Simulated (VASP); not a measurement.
OSZICAR of a VASP run on HgSe (zinc blende):

**OSZICAR**
```
       N       E                     dE             d eps       ncg     rms          rms(c)
DAV:   1     0.113179931889E+03    0.11318E+03   -0.88364E+03   528   0.125E+03
DAV:   2     0.416565280729E+01   -0.10901E+03   -0.10363E+03   565   0.276E+02
DAV:   3    -0.461261508923E+00   -0.46269E+01   -0.46009E+01   610   0.581E+01
DAV:   4    -0.488555586314E+00   -0.27294E-01   -0.27285E-01   550   0.444E+00
DAV:   5    -0.488712070073E+00   -0.15648E-03   -0.15648E-03   610   0.318E-01    0.822E+00
DAV:   6    -0.185355048137E+00    0.30336E+00   -0.64320E-01   750   0.124E+01    0.629E+00
DAV:   7    -0.174544766911E+00    0.10810E-01   -0.13487E-01   540   0.310E+00    0.276E+00
DAV:   8    -0.173149281546E+00    0.13955E-02   -0.17057E-02   545   0.193E+00    0.219E-01
DAV:   9    -0.172907980538E+00    0.24130E-03   -0.22580E-03   600   0.769E-01    0.913E-02
DAV:  10    -0.172891361074E+00    0.16619E-04   -0.18989E-04   550   0.211E-01    0.298E-02
DAV:  11    -0.172899390953E+00   -0.80299E-05   -0.38024E-05   565   0.767E-02    0.126E-02
DAV:  12    -0.172897511792E+00    0.18792E-05   -0.11042E-05   550   0.530E-02    0.405E-03
DAV:  13    -0.172897486235E+00    0.25557E-07   -0.94535E-07   285   0.741E-03
   1 F= -.17289749E+00 E0= -.17278505E+00  d E =-.172897E+00
       N       E                     dE             d eps       ncg     rms          rms(c)
DAV:   1    -0.153927529570E+01   -0.13664E+01   -0.28995E+01   545   0.699E+01    0.117E+01
DAV:   2    -0.384997325400E+00    0.11543E+01   -0.26572E+00   525   0.237E+01    0.414E+00
DAV:   3    -0.239667023915E+00    0.14533E+00   -0.31561E-01   570   0.612E+00    0.403E+00
DAV:   4    -0.212336035233E+00    0.27331E-01   -0.39263E-02   535   0.154E+00    0.989E-01
DAV:   5    -0.210348895253E+00    0.19871E-02   -0.40251E-03   540   0.809E-01    0.145E-01
DAV:   6    -0.210392706858E+00   -0.43812E-04   -0.68272E-04   530   0.241E-01    0.469E-02
DAV:   7    -0.210410791291E+00   -0.18084E-04   -0.26410E-05   625   0.456E-02    0.209E-02
DAV:   8    -0.210412470545E+00   -0.16793E-05   -0.14020E-06   439   0.128E-02    0.305E-03
DAV:   9    -0.210412487840E+00   -0.17295E-07   -0.26136E-07   290   0.637E-03
   2 F= -.21041249E+00 E0= -.21030005E+00  d E =-.375150E-01
       N       E                     dE             d eps       ncg     rms          rms(c)
DAV:   1    -0.325033667523E+00   -0.11462E+00   -0.22432E+00   540   0.186E+01    0.230E+00
DAV:   2    -0.226540404663E+00    0.98493E-01   -0.24773E-01   545   0.771E+00    0.769E-01
DAV:   3    -0.216904453903E+00    0.96360E-02   -0.32544E-02   540   0.181E+00    0.769E-01
DAV:   4    -0.216076506823E+00    0.82795E-03   -0.24581E-03   550   0.538E-01    0.661E-02
DAV:   5    -0.215970765109E+00    0.10574E-03   -0.77864E-04   550   0.423E-01    0.858E-02
DAV:   6    -0.215968953097E+00    0.18120E-05   -0.10037E-04   550   0.135E-01    0.129E-02
DAV:   7    -0.215969019738E+00   -0.66641E-07   -0.87233E-07   390   0.113E-02
   3 F= -.21596902E+00 E0= -.21585658E+00  d E =-.430715E-01
```

Problem. Which electronic solver shows in the log?

Solution. It is blocked Davidson (ALGO = Normal, or the opening steps of other solvers). The INCAR had ALGO = Normal.

Problem. Can the final energy be trusted as converged?

Solution. The run converged. It stopped with EDIFF = 1E-6, NELM = 100, NSW = 60 and EDIFFG = -0.01 after 3 ionic steps (rev-vdW-DF2, plane waves, VASP's PBE PAW potentials (set 64)). Energy and stress use the plane-wave basis of the starting cell.

The compound is HgSe in the zinc blende structure. This run relaxes it. Symmetry was kept, so distortions that lower it aren't found.
